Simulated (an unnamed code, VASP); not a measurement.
# SiS2 in two plane-wave programs

Wanted: the spread between two codes on one cell, functional and k mesh. Of the first pair: The structure shown is the start of the unnamed-code relaxation below; VASP solves that cell, so the two are compared at the walk's first step.

Main program and level: unnamed code; plane waves, with VASP 6.6.1 beside it; PBE with D3(BJ).

## 1. The structure

The cell holds 30 atoms: 10 Si and 20 S. Cell: a = 9.397 Å, b = 9.397 Å, c = 9.397 Å, α = 90.0°, β = 90.0°, γ = 90.0°.

## 2. The unnamed code: relaxation, PBE with D3(BJ)

The unnamed code runs on its PAW soft_1 files.

The two programs are compared at the cell with which this relaxation starts, whose forces are those of its first step.

The input, input.yaml:

```yaml
crystal:
  lattice:
    - [9.397126751, 0.0, 0.0]
    - [0.0, 9.397126751, 0.0]
    - [0.0, 0.0, 9.397126751]
  atoms:
    - { symbol: Si, position: [0.602794, 0.182053, 0.728403] }
    - { symbol: Si, position: [0.131888, 0.416223, 0.462997] }
    - { symbol: Si, position: [0.386176, 0.899535, 0.944363] }
    - { symbol: Si, position: [0.977087, 0.327864, 0.820664] }
    - { symbol: Si, position: [0.481532, 0.54811, 0.538811] }
    - { symbol: Si, position: [0.875495, 0.653644, 0.219664] }
    - { symbol: Si, position: [0.024228, 0.746726, 0.851437] }
    - { symbol: Si, position: [0.737669, 0.857581, 0.562523] }
    - { symbol: Si, position: [0.523963, 0.537905, 0.101616] }
    - { symbol: Si, position: [0.253163, 0.229203, 0.112855] }
    - { symbol: S, position: [0.494223, 0.538631, 0.328316] }
    - { symbol: S, position: [0.520647, 0.367131, 0.650977] }
    - { symbol: S, position: [0.734277, 0.523843, 0.120536] }
    - { symbol: S, position: [0.401082, 0.383103, 0.048476] }
    - { symbol: S, position: [0.201974, 0.291171, 0.301168] }
    - { symbol: S, position: [0.0138, 0.54104, 0.821971] }
    - { symbol: S, position: [0.998839, 0.544275, 0.354686] }
    - { symbol: S, position: [0.033124, 0.302877, 0.605418] }
    - { symbol: S, position: [0.480333, 0.720402, 0.020199] }
    - { symbol: S, position: [0.265085, 0.539144, 0.562997] }
    - { symbol: S, position: [0.225416, 0.826884, 0.84637] }
    - { symbol: S, position: [0.501796, 0.038945, 0.833688] }
    - { symbol: S, position: [0.681979, 0.059746, 0.570181] }
    - { symbol: S, position: [0.585255, 0.713124, 0.609823] }
    - { symbol: S, position: [0.896502, 0.826577, 0.70318] }
    - { symbol: S, position: [0.969076, 0.7578, 0.054688] }
    - { symbol: S, position: [0.101014, 0.240348, 0.956836] }
    - { symbol: S, position: [0.324065, 0.028019, 0.104736] }
    - { symbol: S, position: [0.7902, 0.801072, 0.359882] }
    - { symbol: S, position: [0.771213, 0.262174, 0.829067] }
  symmetry: { detect: false }
kpoints:
  mp_grid: { grid: [1, 1, 1] }
scf:
  occupations: { method: fermi_dirac, width: 0.05 }
hamiltonian:
  xc: pbe
  dispersion: d3bj
  pseudopotentials: { kind: paw, paw: { folder: soft_1 } }
output:
  forces: true
  stress: true
relax:
  f_tol: 0.04
  max_steps: 160
  escape_saddle: false
  cell: { stress_tol: 0.4, fix: [] }
```

The run is started by

```sh
$ dft run input.yaml --threads 4 --pin off --max-ram 14336MiB --backend cpu --events-out ev --progress --plain --runs-dir out
```

Numbers of over 12 decimals in the logs are rounded to 6 here.

The log of the run:

```text
Engine: dft, aarch64-unknown-linux-gnu
Pseudopotentials: kind: paw
Pseudopotential: Si, paw, valence charge 4, recommended cutoff 420 eV (normal), soft_1/Si.paw
Pseudopotential: S, paw, valence charge 6, recommended cutoff 420 eV (normal), soft_1/S.paw
Functional definition: PBE
  parameter kappa = 0.804
  parameter beta = 0.066725
  exchange = pbe_x(kappa = kappa, mu = beta*pi^2/3)
  correlation = pbe_c(beta = beta)
Crystal: 30 atoms, lattice volume = 829.823 Å³
Basis set: ecut = 420 eV, 16279 PW (Γ), exchange–correlation on 128×128×128 points (8 copies of the dense FFT grid, shifted against one another)
Bands: 110, of which v1, the nominal top of the filled ones, is band 80 counted from 1 (79 counted from 0)
Symmetry: 1 space group operations
k-points: 1
Non-local potential: Si, projectors of the file, l = 0: 2, l = 1: 2, l = 2: 1
Non-local potential: S, projectors of the file, l = 0: 2, l = 1: 2, l = 2: 1
PAW form: soft (Blöchl's): semilocal exchange-correlation on the pseudo side does not see the compensation charge
PAW one-centre angular grid: Si, 110 points (default); XC on 64 Gauss nodes
PAW one-centre angular grid: S, 110 points (default); XC on 64 Gauss nodes
Initial density: superposition of atomic densities (chi_scale 0.1, normalization cell, long waves kept (reshape's long-wave potential 0.03 eV rms))
Initial wavefunctions: pseudopotential atomic-orbital guess
Functional: x = pbe(κ = 0.804, μ = 0.219515), c = pbe(β = 0.066725)
SCF iter   1: F=—  HF=-24405.862454 eV  |F-HF|=—  |Δ(HF+E_count)|=         —  Δρ=4.07e-2  dr2=1.54e1  ethr=3.10e-3  ⟨swp⟩=10.0  Hψ=720  notcnv=0  defer=20
preconditioner: auto → Resta (q_TF=auto, 2.074 Å⁻¹)  ε∞=3.4  [insulator: Δε(μ)=0.960 eV  Ē_g=10.603 eV  σ=0.050 eV  W_gap=1.00  n_scr=122 (ndim 8)  ℏωp=16.3 eV  f_vac=0.164  D(μ)=0.01/eV (n_scr^D=0)  ε∞_Penn≈3.4]
SCF iter   2: F=—  HF=-24401.566207 eV  |F-HF|=—  |Δ(HF+E_count)|=    4.30e0  Δρ=1.94e-2  dr2=2.87e0  ethr=3.10e-3  ⟨swp⟩=3.0  Hψ=213  notcnv=0  defer=22
SCF iter   3: F=—  HF=-24400.878401 eV  |F-HF|=—  |Δ(HF+E_count)|=   6.88e-1  Δρ=3.74e-3  dr2=1.24e-1  ethr=1.80e-3  ⟨swp⟩=3.0  Hψ=175  notcnv=0  defer=22
SCF iter   4: F=—  HF=-24400.894676 eV  |F-HF|=—  |Δ(HF+E_count)|=   1.63e-2  Δρ=9.06e-4  dr2=1.67e-2  ethr=7.72e-5  ⟨swp⟩=2.0  Hψ=149  notcnv=0  defer=22
SCF iter   5: F=—  HF=-24400.899641 eV  |F-HF|=—  |Δ(HF+E_count)|=   4.97e-3  Δρ=4.14e-4  dr2=4.22e-3  ethr=1.05e-5  ⟨swp⟩=2.0  Hψ=148  notcnv=0  defer=22
SCF iter   6: F=—  HF=-24400.900452 eV  |F-HF|=—  |Δ(HF+E_count)|=   8.11e-4  Δρ=1.85e-4  dr2=7.47e-4  ethr=2.64e-6  ⟨swp⟩=2.0  Hψ=149  notcnv=0  defer=22
SCF iter   7: F=—  HF=-24400.900409 eV  |F-HF|=—  |Δ(HF+E_count)|=   4.33e-5  Δρ=5.66e-5  dr2=7.06e-5  ethr=4.67e-7  ⟨swp⟩=2.0  Hψ=169  notcnv=0  defer=22
SCF iter   8: F=—  HF=-24400.900789 eV  |F-HF|=—  |Δ(HF+E_count)|=   3.80e-4  Δρ=1.85e-5  dr2=6.89e-6  ethr=4.41e-8  ⟨swp⟩=2.0  Hψ=148  notcnv=0  defer=22
SCF iter   9: F=—  HF=-24400.900782 eV  |F-HF|=—  |Δ(HF+E_count)|=   7.06e-6  Δρ=6.48e-6  dr2=9.85e-7  ethr=4.31e-9  ⟨swp⟩=2.0  Hψ=152  notcnv=0  defer=22
SCF iter  10: F=—  HF=-24400.900781 eV  |F-HF|=—  |Δ(HF+E_count)|=   8.35e-7  Δρ=2.44e-6  dr2=1.39e-7  ethr=6.15e-10  ⟨swp⟩=2.0  Hψ=162  notcnv=0  defer=22
SCF iter  11: F=-24400.900781 eV  HF=-24400.900781 eV  |F-HF|=1.09e-8  |Δ(HF+E_count)|=   5.48e-8  Δρ=8.87e-7  dr2=1.75e-8  ethr=6.25e-11  ⟨swp⟩=5.0  Hψ=411  notcnv=0
SCF 1 converged in 11 iterations: F = -24400.900781 eV  dr2 = 1.75e-8
  greatest PAW one-centre occupation: 0.857 electrons in one spin orbital (limit 2), on the S atom at site 19 (counted from 0), in its partial waves of l = 0
relax step   1: F+E_penalty+E_count = -24400.90078095 eV  Δ(F+E_penalty+E_count) = +0.000e0 eV  max|allowed force component| = 4.209e0 eV/Å  Δτ_max = 0.0000 Å  P = +12.449 GPa  Ω = 829.823 Å³  (11 SCF iters, dr2 threshold 1.00e-7 eV, accepted)
[...]
relax step  38: F+E_penalty+E_count = -24422.57844488 eV  Δ(F+E_penalty+E_count) = -1.049e-2 eV  max|allowed force component| = 3.499e-2 eV/Å  Δτ_max = 0.0546 Å  P = -0.024 GPa  Ω = 695.928 Å³  energy of the carried Pulay correction = +8.034e-3 eV  (5 SCF iters, dr2 threshold 1.27e-6 eV, accepted)
[...]
relax step  39: F+E_penalty+E_count = -24422.57360765 eV  Δ(F+E_penalty+E_count) = +4.837e-3 eV  max|allowed force component| = 3.507e-2 eV/Å  Δτ_max = 0.0000 Å  P = -0.022 GPa  Ω = 695.928 Å³  stress off target by 4.54e-2 GPa  SCF on the basis re-selected at this cell (its energy is not comparable with the rows above)  (4 SCF iters)
basis re-selected at this cell: Δ(F+E_penalty+E_count) = +4.837e-3 eV, ΔP = +0.002 GPa vs the last step (what re-selecting the basis moved, of the pressure what is left beyond the Pulay correction that the steps carried, after the strain that the cell walked since its last selection, with what the two solves' SCF thresholds leave and, on support functions, any second-order correction that the steps lacked; it is no measure of the basis error at this ecutwfc). The dense FFT grid was sized anew with the basis: this SCF ran on 64×60×60 points, the steps before it on 64×64×64, so part of this shift can come from that change (see relax.cell in the input reference). [rest of the remark cut]
SCF converged after 4 iterations
Free energy (F): -24422.573608 eV
Harris-Foulkes:  -24422.573608 eV  (|F-HF|=1.74e-8)
Internal energy: -24422.573608 eV  (E = F + TS)
E sigma→0 (E₀):  -24422.573608 eV
Fermi energy:    4.876331 eV
--- Per-component energies (eV) ---
  E_band       = -322.915758
  E_kinetic    = 2544.601738
  E_local      = -4160.822293  (includes V_loc(G=0)·N_el)
  E_nonlocal   = 907.330283
  E_hartree    = 1365.421870
  E_xc         = -2345.998044
  E_vxc        = -2135.544316  (∫ρ·V_xc dr)
  E_paw        = -17285.740920  (= ΣΔE_a)
  E_vpaw       = -209.327067  (= ΣTr[D̂ρ^β])
  E_aug_tail   = 0.000347  (compensation charges beyond the density's cutoff)
  E_ewald      = -5439.609256
  E_disp       = -7.757331  (pairwise vdW)
  E_smearing   = -0.000000  (= −TS)
  E_closure    = -0.000000  (closes the sum)
  Σ components = -24422.573608   (vs F -24422.573608, Δ=0.00e0)
--- Forces (eV/Å), atoms counted from 1 ---
  atom   1  Si     0.00776410     0.01518408    -0.00933578
  atom   2  Si    -0.02231548    -0.01161618    -0.02583189
  atom   3  Si     0.01011906     0.01942917    -0.00121547
  atom   4  Si     0.01728086    -0.00707544    -0.00596903
  atom   5  Si     0.03507169    -0.02392489    -0.01055656
  atom   6  Si    -0.00950790    -0.01153590    -0.01186967
  atom   7  Si     0.01744069    -0.02898815     0.01480969
  atom   8  Si    -0.02492071    -0.00280963    -0.01731307
  atom   9  Si    -0.01723089    -0.01815749    -0.00289529
  atom  10  Si     0.01402364    -0.00397421     0.00411314
  atom  11  S      0.00083386     0.00279786    -0.00483011
  atom  12  S     -0.01354444     0.01145984     0.01330811
  atom  13  S      0.02346698    -0.00579600     0.00426729
  atom  14  S     -0.00499597    -0.00525031    -0.00148467
  atom  15  S     -0.00729297     0.00439961     0.00629324
  atom  16  S     -0.01218763     0.01166151     0.01313380
  atom  17  S      0.01747363    -0.00153901     0.00874975
  atom  18  S     -0.01355032     0.01707858    -0.02581449
  atom  19  S     -0.01324054    -0.01221828    -0.00717219
  atom  20  S     -0.01601270     0.01459649     0.00854527
  atom  21  S     -0.01335268    -0.00212667     0.01295023
  atom  22  S     -0.00360420     0.00086554     0.01487616
  atom  23  S      0.00566816     0.00800825     0.02232442
  atom  24  S      0.00092958    -0.00681300     0.01471397
  atom  25  S      0.00520371     0.01028557     0.01479871
  atom  26  S      0.00225846     0.01883647    -0.02901889
  atom  27  S      0.02732700    -0.00396262     0.02427089
  atom  28  S     -0.01184711     0.02501187    -0.00714770
  atom  29  S      0.00314473    -0.01084628    -0.02272786
  atom  30  S     -0.00441503    -0.00300768     0.00604698
  max |Σ_I F_I| component: 2.69e-5 eV/Å
--- Stress (GPa, compression-positive) ---
       -0.011201      -0.006535      -0.023120
       -0.006535      -0.024602       0.005387
       -0.023120       0.005387      -0.029689
  P = ⅓ Tr σ = -0.0218 GPa (-0.218 kbar)
--- Relaxed structure (38 steps of the walk, 38 accepted, 1 SCFs on fresh bases) ---
  F+E_penalty+E_count = -24422.57360765 eV   max|allowed force component| = 3.507e-2 eV/Å   (the final SCF, on the basis selected at the relaxed cell)
  cell:  # Å, volume = 695.9283 Å³
    - [9.444885, -0.614853, -0.511239]
    - [-0.614853, 8.609720, 0.385310]
    - [-0.511239, 0.385310, 8.640234]
  atoms:
    - { symbol: Si, position: [0.606987, 0.177301, 0.631792] }
    - { symbol: Si, position: [0.127949, 0.349604, 0.489493] }
    - { symbol: Si, position: [0.380776, 0.971469, 0.910879] }
    - { symbol: Si, position: [0.954051, 0.304070, 0.815344] }
    - { symbol: Si, position: [0.480279, 0.535086, 0.501327] }
    - { symbol: Si, position: [0.889246, 0.617330, 0.270863] }
    - { symbol: Si, position: [0.027549, 0.721270, 0.898477] }
    - { symbol: Si, position: [0.763639, 0.814439, 0.605866] }
    - { symbol: Si, position: [0.518773, 0.635524, 0.109410] }
    - { symbol: Si, position: [0.245721, 0.268787, 0.120954] }
    - { symbol: S, position: [0.477643, 0.718845, 0.318090] }
    - { symbol: S, position: [0.570891, 0.345079, 0.430140] }
    - { symbol: S, position: [0.711307, 0.531360, 0.107137] }
    - { symbol: S, position: [0.342704, 0.479780, -0.000703799] }
    - { symbol: S, position: [0.222959, 0.198362, 0.362034] }
    - { symbol: S, position: [-0.028331, 0.545553, 0.732128] }
    - { symbol: S, position: [0.918885, 0.394893, 0.391139] }
    - { symbol: S, position: [0.058134, 0.176320, 0.670637] }
    - { symbol: S, position: [0.567136, 0.856969, -0.023264] }
    - { symbol: S, position: [0.276737, 0.530690, 0.587760] }
    - { symbol: S, position: [0.222000, 0.806920, 0.799453] }
    - { symbol: S, position: [0.398143, 0.126356, 0.703432] }
    - { symbol: S, position: [0.680042, 0.020141, 0.490955] }
    - { symbol: S, position: [0.616328, 0.627790, 0.694228] }
    - { symbol: S, position: [0.872975, 0.878712, 0.829546] }
    - { symbol: S, position: [1.073363, 0.705796, 0.147305] }
    - { symbol: S, position: [0.019008, 0.245445, 1.054231] }
    - { symbol: S, position: [0.363310, 0.071539, 0.121177] }
    - { symbol: S, position: [0.895658, 0.809097, 0.413996] }
    - { symbol: S, position: [0.730030, 0.240621, 0.842703] }
```

The job ended after 76 s (4 threads of Arm Neoverse V1, shared host; peak memory 0.64 GiB).

In the SCF lines HF is the Harris–Foulkes energy and dr2 the Hartree energy of the density residual, in eV; the loop may stop once dr2 is under the threshold and the program's other checks hold. Hψ counts applications of the Hamiltonian.

(Part 1 of 3 ends here.)

[Lines on the potential files, build, host, timing and source positions are cut from VASP's logs without a mark.]

[Logs are printed without paths, hosts, clocks, repeated set-up lines and the standing remarks that a program may print on its own settings, such as how far it seeks lower states.]

[Hosts, paths, dates, database ids (printed as entryN), source tags and the programs' standing remarks are cut or masked in the printed files.]

[VASP runs that did not converge can be left out without a line of their own.]
